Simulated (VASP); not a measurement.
# MgH2 (P-3m1) in VASP: a series of runs

The runs below take MgH2 through single point, relaxation of the atoms, with LDA.

Everything below comes from runs of VASP 6.6.1. Logs are shortened: lines on timing, memory, paths and dates and some standing lists are left out, and cuts for length are marked.

## 1. The cell of the first run

It takes space group P-3m1 (No. 164, trigonal). The conventional cell has a = 2.967 Å, b = 2.967 Å, c = 4.204 Å, α = 90.00°, β = 90.00°, γ = 120.00°. Around Mg (site symmetry -3m) lie 6 H at 1.95 Å. H (site symmetry 3m) is surrounded by 3 Mg at 1.95 Å.

The cell was built by a generator and needn't be a form met in nature.

## 2. Single point, LDA (strain zz of +0.005, ions relaxed)

Contents of INCAR:

```
PREC = Accurate
ENCUT = 520
EDIFF = 1E-7
ISMEAR = 0
SIGMA = 0.01
LREAL = F
LASPH = T
NELM = 100
ALGO = Normal
ISIF = 2
LWAVE = F
LCHARG = F
NBANDS = 9
```

Contents of KPOINTS:

```
Automatic mesh
0
Gamma
  6 6 4
```

Contents of POSCAR:

```
MgH2
1.0
    2.9671229318      0.0000000000      0.0000000000
   -1.4835614659      2.5696038351      0.0000000000
    0.0000000000      0.0000000000      4.2044778422
Mg H
1 2
Direct
    0.0000000000      0.0000000000      0.0000000000
    0.3333333333      0.6666666667      0.2223372791
    0.6666666667      0.3333333333      0.7776627209
```

Potentials or basis: VASP PAW LDA potentials, release 64 (Mg, H).

The run is started by

```sh
> cat potpaw_LDA.64/Mg/POTCAR potpaw_LDA.64/H/POTCAR > POTCAR
> mpirun -np 1 vasp_std > vasp.out
```

OUTCAR:

```text
PREC = Accurate
   ENCUT = 520
   EDIFF = 1E-7
   ISMEAR = 0
   LREAL = F
   LASPH = T
   NELM = 100
   ISIF = 2

 ion  position               nearest neighbor table
   1  0.000  0.000  0.000-   2 1.95   3 1.95   3 1.95   2 1.95   3 1.95   2 1.95
   2  0.333  0.667  0.222-   1 1.95   1 1.95   1 1.95
   3  0.667  0.333  0.778-   1 1.95   1 1.95   1 1.95

  LATTYP: Found a hexagonal cell.
 ALAT       =     2.9671229318
 C/A-ratio  =     1.4170217881

  Lattice vectors:

 A1 = (   2.9671229318,   0.0000000000,   0.0000000000)
 A2 = (  -1.4835614659,   2.5696038351,   0.0000000000)
 A3 = (   0.0000000000,   0.0000000000,   4.2044778422)

Analysis of symmetry for initial positions (statically):
=====================================================================
 Subroutine PRICEL returns:
 Original cell was already a primitive cell.

 Routine SETGRP: Setting up the symmetry group for a
 hexagonal supercell.

 Subroutine GETGRP returns: Found 12 space group operations
 (whereof 12 operations were pure point group operations)
 out of a pool of 24 trial point group operations.

The static configuration has the point symmetry D_3d.

Analysis of symmetry for dynamics (positions and initial velocities):
=====================================================================
 Subroutine PRICEL returns:
 Original cell was already a primitive cell.

 Routine SETGRP: Setting up the symmetry group for a
 hexagonal supercell.

 Subroutine GETGRP returns: Found 12 space group operations
 (whereof 12 operations were pure point group operations)
 out of a pool of 24 trial point group operations.

The dynamic configuration has the point symmetry D_3d.

 Subroutine INISYM returns: Found 12 space group operations
 (whereof 12 operations are pure point group operations),
 and found     1 'primitive' translations

----------------------------------------------------------------------------------------

                                     Primitive cell

  volume of cell :      32.0563

  direct lattice vectors                    reciprocal lattice vectors
     2.967122932  0.000000000  0.000000000     0.337026818  0.194582524  0.000000000
    -1.483561466  2.569603835  0.000000000     0.000000000  0.389165048  0.000000000
     0.000000000  0.000000000  4.204477842     0.000000000  0.000000000  0.237841663

  length of vectors
     2.967122932  2.967122932  4.204477842     0.389165048  0.389165048  0.237841663

  position of ions in fractional coordinates (direct lattice)
     0.000000000  0.000000000  0.000000000
     0.333333333  0.666666667  0.222337279
     0.666666667  0.333333333  0.777662721

  ion indices of the primitive-cell ions
   primitive index   ion index
                 1           1
                 2           2
                 3           3

----------------------------------------------------------------------------------------

 KPOINTS: Automatic mesh

Automatic generation of k-mesh.
 Grid dimensions read from file:
 generate k-points for:    6    6    4

 Generating k-lattice:

  Cartesian coordinates                     Fractional coordinates (reciprocal lattice)
     0.056171136  0.032430421  0.000000000     0.166666667  0.000000000  0.000000000
     0.000000000  0.064860841  0.000000000     0.000000000  0.166666667  0.000000000
     0.000000000  0.000000000  0.059460416     0.000000000  0.000000000  0.250000000

  Length of vectors
     0.064860841  0.064860841  0.059460416

  Shift w.r.t. Gamma in fractional coordinates (k-lattice)
     0.000000000  0.000000000  0.000000000

 Subroutine IBZKPT returns following result:
 ===========================================

 Found     24 irreducible k-points:

 Following reciprocal coordinates:
            Coordinates               Weight
  0.000000  0.000000  0.000000      1.000000
  0.166667  0.000000  0.000000      6.000000
  0.333333 -0.000000  0.000000      6.000000
  0.500000 -0.000000  0.000000      3.000000
  0.166667  0.166667  0.000000      6.000000
  0.333333  0.166667  0.000000     12.000000
[... 16 lines left out ...]
  0.333333  0.166667  0.500000     12.000000
  0.333333  0.333333  0.500000      2.000000
   k-points           NKPTS =     24   k-points in BZ     NKDIM =     24   number of bands    NBANDS=      9
   number of dos      NEDOS =    301   number of ions     NIONS =      3
   total plane-waves  NPLWV =  18432
   dimension x,y,z NGX =    24 NGY =   24 NGZ =   32
   dimension x,y,z NGXF=    48 NGYF=   48 NGZF=   64
   ions per type =               1   2
   NGX,Y,Z   is equivalent  to a cutoff of  13.45, 13.45, 12.65 a.u.
   NGXF,Y,Z  is equivalent  to a cutoff of  26.89, 26.89, 25.31 a.u.
 SYSTEM =  unknown system
   PREC   = accura    normal or accurate (medium, high low for compatibility)
   ISTART =      0    job   : 0-new  1-cont  2-samecut
   ICHARG =      2    charge: 1-file 2-atom 10-const
   ISPIN  =      1    spin polarized calculation?
   LNONCOLLINEAR =      F non collinear calculations
   LSORBIT =      F    spin-orbit coupling
   LASPH  =      T    aspherical Exc in radial PAW
   ENCUT  =  520.0 eV  38.22 Ry    6.18 a.u.   5.52  5.52  7.82*2*pi/ulx,y,z
   NELM   =    100;   NELMIN=  2; NELMDL= -5     # of ELM steps
   EDIFF  = 0.1E-06   stopping-criterion for ELM
   LREAL  =      F    real-space projection
   EDIFFG = 0.1E-05   stopping-criterion for IOM
   NSW    =      0    number of steps for IOM
   IBRION =     -1    ionic relax: 0-MD 1-quasi-New 2-CG
   NFREE  =      0    steps in history (QN), initial steepest desc. (CG)
   ISIF   =      2    stress and relaxation
   ISYM   =      2    0-nonsym 1-usesym 2-fastsym
   POTIM  = 0.5000    time-step for ionic-motion
   TEBEG  =    0.0;   TEEND  =   0.0 temperature during run
   PSTRESS=    0.0 pullay stress
   NELECT =       4.0000    total number of electrons
   NUPDOWN=      -1.0000    fix difference up-down
   EMIN   =  10.00;   EMAX   =-10.00  energy-range for DOS
   EFERMI =   0.00;   METHOD = LEGACY
   ISMEAR =     0;   SIGMA  =   0.01  broadening in eV -4-tet -1-fermi 0-gaus
   EFERMI_NEDOS =   21; number of points for ismear=-14 and -15
   IALGO  =     38    algorithm
   IMIX   =      4    mixing-type and parameters
     AMIX     =   0.40;   BMIX     =  1.00
     AMIX_MAG =   1.60;   BMIX_MAG =  1.00
  volume/ion in A,a.u.               =      10.69        72.11
  Fermi-wavevector in a.u.,A,eV,Ry     =   0.818070  1.545927  9.105533  0.669238
  Thomas-Fermi vector in A             =   1.928630
   LORBIT       =      0    0 simple, 1 ext, 2 COOP (PROOUT), +10 PAW based schemes
   GGA     = CA    functional components
   LHFCALC =     F    Hartree Fock is set to
   AEXX    =    0.0000 exact exchange contribution
   IVDW    =     0    specifies the selected vdW correction
   LEPSILON=     F    determine dielectric tensor
   LRPA    =     F    only Hartree local field effects (RPA)
 non-spin polarized calculation
 Gauss-broadening in eV      SIGMA  =   0.01
  energy-cutoff  :      520.00
  volume of cell :       32.06
 maximum number of plane-waves:       915
 NGX is ok and might be reduce to    24
   NGX = 11   NGY = 11   NGZ = 15

 number of electron       3.9999999 magnetization

 Free energy of the ion-electron system (eV)
  ---------------------------------------------------
  ext. energy  EPLUGINS =         0.00000000
  ---------------------------------------------------
  free energy    TOTEN  =        -9.22464352 eV

  energy without entropy =       -9.22464352  energy(sigma->0) =       -9.22464352

 E-fermi :  -0.7452     XC(G=0):  -8.5127

 val. band max:       -0.8320260433   @ k =   0.1667   0.1667   0.0000
 cond. band min:       2.8959160828   @ k =   0.5000  -0.0000   0.5000
 fundamental gap:      3.7279421261
 Fermi energy:        -0.7451583813

 k-point     1 :       0.0000    0.0000    0.0000
  band No.  band energies     occupation
      1      -7.5526      2.00000
      2      -1.4673      2.00000
      3       4.2328      0.00000
      4      12.1790      0.00000
      5      13.8191      0.00000
      6      13.8191      0.00000
      7      14.0568      0.00000
      8      16.1958      0.00000
      9      16.1958      0.00000

 k-point     2 :       0.1667    0.0000    0.0000
  band No.  band energies     occupation
      1      -6.9794      2.00000
      2      -1.1743      2.00000
      3       4.8119      0.00000
      4       8.2143      0.00000
      5      11.3286      0.00000
      6      12.2580      0.00000
      7      15.2765      0.00000
      8      16.7601      0.00000
      9      18.2298      0.00000

 k-point     3 :       0.3333   -0.0000    0.0000
  band No.  band energies     occupation
      1      -5.3528      2.00000
      2      -0.9067      2.00000
      3       4.5033      0.00000
      4       6.7313      0.00000
      5       8.3854      0.00000
      6      10.8436      0.00000
      7      12.1811      0.00000
      8      14.8546      0.00000
      9      16.1506      0.00000

 k-point     4 :       0.5000   -0.0000    0.0000
  band No.  band energies     occupation
      1      -3.5714      2.00000
      2      -2.0007      2.00000
      3       3.9162      0.00000
      4       6.7081      0.00000
      5       9.1263      0.00000
      6       9.5847      0.00000
      7      10.3593      0.00000
      8      13.0168      0.00000
      9      15.5680      0.00000

 k-point     5 :       0.1667    0.1667    0.0000
  band No.  band energies     occupation
      1      -5.8754      2.00000
      2      -0.8320      2.00000
      3       5.7242      0.00000
      4       6.0805      0.00000
      5       7.7685      0.00000
      6      11.4975      0.00000
      7      13.4470      0.00000
      8      16.5557      0.00000
      9      16.6330      0.00000

 k-point     6 :       0.3333    0.1667    0.0000
  band No.  band energies     occupation
      1      -3.9315      2.00000
      2      -1.3555      2.00000
      3       4.1271      0.00000
      4       6.1903      0.00000
      5       7.9048      0.00000
      6       9.2067      0.00000
      7      11.8523      0.00000
      8      12.5726      0.00000
      9      15.8262      0.00000
[... 169 lines left out ...]
 k-point    21 :       0.5000   -0.0000    0.5000
  band No.  band energies     occupation
      1      -3.0158      2.00000
      2      -1.9412      2.00000
      3       2.8959      0.00000
      4       3.5033      0.00000
      5      11.0505      0.00000
      6      11.1403      0.00000
      7      12.1314      0.00000
      8      13.9152      0.00000
      9      17.1009      0.00000

 k-point    22 :       0.1667    0.1667    0.5000
  band No.  band energies     occupation
      1      -5.0558      2.00000
      2      -2.6705      2.00000
      3       5.1160      0.00000
      4       7.8398      0.00000
      5       9.5628      0.00000
      6      10.4589      0.00000
      7      14.2611      0.00000
      8      14.3275      0.00000
      9      17.8737      0.00000

 k-point    23 :       0.3333    0.1667    0.5000
  band No.  band energies     occupation
      1      -3.2812      2.00000
      2      -1.7579      2.00000
      3       3.3005      0.00000
      4       4.8049      0.00000
      5       7.4033      0.00000
      6       8.6851      0.00000
      7      15.4202      0.00000
      8      16.4592      0.00000
      9      17.2772      0.00000

 k-point    24 :       0.3333    0.3333    0.5000
  band No.  band energies     occupation
      1      -1.9929      2.00000
      2      -1.9929      2.00000
      3       4.5931      0.00000
      4       4.5931      0.00000
      5       5.0049      0.00000
      6       5.7349      0.00000
      7      18.1611      0.00000
      8      18.1611      0.00000
      9      19.5057      0.00000

------------------------ aborting loop because EDIFF is reached ----------------------------------------

  FORCE on cell =-STRESS in cart. coord.  units (eV):
  Direction    XX          YY          ZZ          XY          YZ          ZX
  --------------------------------------------------------------------------------------
  -------------------------------------------------------------------------------------
  Total       -0.0756879     -0.0756879     -0.0788386      0.0000000      0.0000000      0.0000000
  in kB       -3.7828837     -3.7828837     -3.9403577      0.0000000      0.0000000      0.0000000
  external PRESSURE =      -3.8353750 kB  Pullay stress =       0.0000000 kB

 VOLUME and BASIS-vectors are now :
 -----------------------------------------------------------------------------
  energy-cutoff  :      520.00
  volume of cell :       32.06
      direct lattice vectors                 reciprocal lattice vectors
     2.967122932  0.000000000  0.000000000     0.337026818  0.194582524  0.000000000
    -1.483561466  2.569603835  0.000000000     0.000000000  0.389165048  0.000000000
     0.000000000  0.000000000  4.204477842     0.000000000  0.000000000  0.237841663

 POSITION                                       TOTAL-FORCE (eV/Angst)
 -----------------------------------------------------------------------------------
      0.00000      0.00000      0.00000        -0.000000      0.000000      0.000000
     -0.00000      1.71307      0.93481        -0.000000      0.000000      0.001893
      1.48356      0.85653      3.26967         0.000000      0.000000     -0.001893
 -----------------------------------------------------------------------------------
    total drift:                                0.000000      0.000000     -0.000000

  FREE ENERGIE OF THE ION-ELECTRON SYSTEM (eV)
  ---------------------------------------------------
  free  energy   TOTEN  =        -9.2246435163 eV

  energy  without entropy=       -9.2246435163  energy(sigma->0) =       -9.22464352
```

Wall time 3.2 s (1 thread of AMD EPYC 9R45 (Zen 5), shared host); peak memory 0.1 GiB.

Results:

```
Free energy            : -9.2246 eV
Pressure               : -0.4 GPa
Band gap on the k mesh : 3.73 eV, indirect (least direct gap 4.84 eV)
```

## 3. Single point, LDA (the given cell, ions relaxed)

Contents of INCAR:

```
SYSTEM = MgH2
  PREC = Accurate
  ENCUT = 520
  EDIFF = 1E-7
  ISMEAR = 0
  SIGMA = 0.02
  LREAL = .False.
  LASPH = .True.
  NELM = 100
  ALGO = Normal
  ISIF = 2
  LWAVE = .False.
  LCHARG = .True.
  GGA = CA
  LELF = .True.
  LVHAR = .True.
  NBANDS = 9
```

Contents of KPOINTS:

```
Automatic mesh
0
Gamma
  9 9 6
  0 0 0
```

Contents of POSCAR:

```
MgH2
1.0
    2.9671229318      0.0000000000      0.0000000000
   -1.4835614659      2.5696038351      0.0000000000
    0.0000000000      0.0000000000      4.1835600420
Mg H
1 2
Direct
    0.0000000000      0.0000000000      0.0000000000
    0.3333333333      0.6666666667      0.2234379920
    0.6666666667      0.3333333333      0.7765620080
```

Potentials or basis: VASP PAW LDA potentials, release 64 (Mg, H).

The run is started by

```sh
> cat potpaw_LDA.64/Mg/POTCAR potpaw_LDA.64/H/POTCAR > POTCAR
> mpirun -np 1 vasp_std > vasp.out
```

Wall time 8.7 s (1 thread of AMD EPYC 9R45 (Zen 5), shared host); peak memory 0.11 GiB.

It converged, with:

| Item | Value |
| --- | --- |
| Free energy | -9.2259 eV |
| Pressure | -0.4 GPa |
| Band gap on the k mesh | 3.55 eV, indirect (least direct gap 4.50 eV) |

Levels at points of the mesh, in eV from the valence-band top:
```tsv
k point	band 1	band 2	band 3	band 4	band 5
(0.00, 0.00, 0.00)	-6.75	-0.62	5.08	13.00	14.63
(0.00, 0.00, 0.50)	-5.85	-3.21	10.29	11.97	15.06
```

Caveat: an odd mesh through Γ misses points on the zone boundary, where band edges often lie.

## 4. Relaxation of the atoms, LDA (strain zz of +0.005, ions relaxed)

Contents of INCAR:

```
SYSTEM = MgH2
ALGO = Normal
EDIFF = 1E-7
EDIFFG = -0.002
ENCUT = 520
GGA = CA
IBRION = 2
ISIF = 2
ISMEAR = 0
LASPH = .True.
LCHARG = .False.
LREAL = .False.
LWAVE = .False.
NELM = 80
NSW = 50
PREC = Accurate
SIGMA = 0.01
```

Contents of KPOINTS:

```
k-points
0
Gamma
  6 6 4
  0 0 0
```

POSCAR: that of step 3 with these lines changed.

```diff
@@ -4,3 +4,3 @@
    -1.4835614659      2.5696038351      0.0000000000
-    0.0000000000      0.0000000000      4.1835600420
+    0.0000000000      0.0000000000      4.2044778422
 Mg H
```

The run is started by

```sh
> cat potpaw_LDA.64/Mg/POTCAR potpaw_LDA.64/H/POTCAR > POTCAR
> mpirun -np 1 vasp_std > vasp.out
```

Wall time 5.7 s (1 thread of AMD EPYC 9R45 (Zen 5), shared host); peak memory 0.1 GiB.

Results (log left out):

```
Free energy               : -9.2246 eV
Energy gained by relaxing : 0.0 meV/atom
Ionic steps               : 4
Pressure after relaxing   : -0.4 GPa
Band gap on the k mesh    : 3.73 eV, indirect (least direct gap 4.84 eV)
```

Final structure:
```
Mg H
1.0
     2.96712    0.00000    0.00000
    -1.48356    2.56960    0.00000
     0.00000    0.00000    4.20448
Mg H
1 2
Direct
  0.00000 0.00000 0.00000
  0.33333 0.66667 0.22245
  0.66667 0.33333 0.77755
```

Levels at points of the mesh, in eV from the valence-band top:
```
           k point  band 1  band 2  band 3  band 4  band 5  band 6
(0.00, 0.00, 0.00)   -6.72   -0.64    5.06   13.01   14.65   14.65
(0.50, 0.00, 0.00)   -2.74   -1.17    4.75    7.54    9.96   10.42
(0.00, 0.00, 0.50)   -5.84   -3.17   10.25   11.91   15.07   15.07
(0.50, 0.00, 0.50)   -2.18   -1.11    3.73    4.33   11.88   11.97
```

## 5. Relaxation of the atoms, LDA (the given cell, ions relaxed)

Contents of INCAR:

```
PREC = Accurate
ENCUT = 520
EDIFF = 1E-6
ISMEAR = 0
SIGMA = 0.02
LREAL = False
LASPH = True
NELM = 60
ALGO = Normal
ISIF = 2
LWAVE = False
LCHARG = False
IBRION = 2
NSW = 80
EDIFFG = -0.001
```

Contents of KPOINTS:

```
Automatic mesh
0
Gamma
  9 9 6
```

Contents of POSCAR:

```
MgH2
1.0
    2.9671229320      0.0000000000      0.0000000000
   -1.4835614660      2.5696038350      0.0000000000
    0.0000000000      0.0000000000      4.1835600420
Mg H
1 2
Direct
    0.0000000000      0.0000000000      0.0000000000
    0.3333333330      0.6666666670      0.2235905740
    0.6666666670      0.3333333330      0.7764094260
```

The run is started by

```sh
> cat potpaw_LDA.64/Mg/POTCAR potpaw_LDA.64/H/POTCAR > POTCAR
> mpirun -np 1 vasp_std > vasp.out
```

It took 5 s on 1 thread of AMD EPYC 9R45 (Zen 5), shared host; peak memory 0.11 GiB.

It converged, with:

- Free energy: -9.2259 eV
- Pressure after relaxing: -0.4 GPa
- Band gap on the k mesh: 3.55 eV, indirect (least direct gap 4.50 eV)

Final structure:
```
Mg H
1.0
     2.96712    0.00000    0.00000
    -1.48356    2.56960    0.00000
     0.00000    0.00000    4.18356
Mg H
1 2
Direct
  0.00000 0.00000 0.00000
  0.33333 0.66667 0.22359
  0.66667 0.33333 0.77641
```

Levels at points of the mesh, in eV from the valence-band top:
| k point | band 1 | band 2 | band 3 | band 4 | band 5 | band 6 |
| --- | --- | --- | --- | --- | --- | --- |
| (0.00, 0.00, 0.00) | -6.75 | -0.62 | 5.08 | 13.00 | 14.63 | 14.63 |
| (0.00, 0.00, 0.50) | -5.85 | -3.21 | 10.30 | 11.96 | 15.06 | 15.06 |

Caveat: the relaxation stopped at its first step, so nothing moved; an odd mesh through Γ misses points on the zone boundary, where band edges often lie.

## 6. Summary

| task | cell | k mesh | smearing | gap on the mesh (eV) | pressure (GPa) |
| --- | --- | --- | --- | --- | --- |
| single point | strain zz of +0.005, ions relaxed | 6 × 6 × 4 | gaussian 0.01 eV | 3.73 | -0.4 |
| single point | the given cell, ions relaxed | 9 × 9 × 6 | gaussian 0.02 eV | 3.55 | -0.4 |
| relaxation of the atoms | atoms relaxed from: strain zz of +0.005, ions relaxed | 6 × 6 × 4 | gaussian 0.01 eV | 3.73 | -0.4 |
| relaxation of the atoms | atoms relaxed from: the given cell, ions relaxed | 9 × 9 × 6 | gaussian 0.02 eV | 3.55 | -0.4 |

Alike in all rows: level LDA; potentials or basis VASP PAW LDA potentials, release 64 (Mg, H); no spin polarisation; cutoff (eV) 520.

Caveats: an odd mesh through Γ misses points on the zone boundary, where band edges often lie (some runs); the relaxation stopped at its first step, so nothing moved (some runs).

Absolute energies hang on the potentials; compare differences alone.
